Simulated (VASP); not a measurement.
Data:

```
Sn
1.0
    0.00000     3.32622     3.32622
    3.32622     0.00000     3.32622
    3.32622     3.32622     0.00000
Sn
2
Cartesian
  0.00000   0.00000   0.00000
  1.63811   1.66311   1.66311
```

Method: PBE GGA, VASP's PBE PAW potentials (set 64) (plane waves; VASP). Settings: 480 eV cut-off, 10×10×10 Γ-centred mesh, first-order Methfessel-Paxton smearing of 0.10 eV, potentials Sn_d.

Q: Give the force on each atom (eV/Å).

A: 
```
atom      Fx     Fy     Fz
----  ------  -----  -----
Sn1   -0.146  0.000  0.000
Sn2    0.146  0.000  0.000
```

Q: Give the stress tensor in GPa (positive for a compressed cell).

A: 
```
0.04  0.00  0.00
0.00  0.04  0.41
0.00  0.41  0.04
```
The pressure is its mean diagonal, 0.04 GPa.

The compound is Sn in the diamond structure, grey tin, stable below 13 °C. This cell was strained or had an atom moved on purpose.
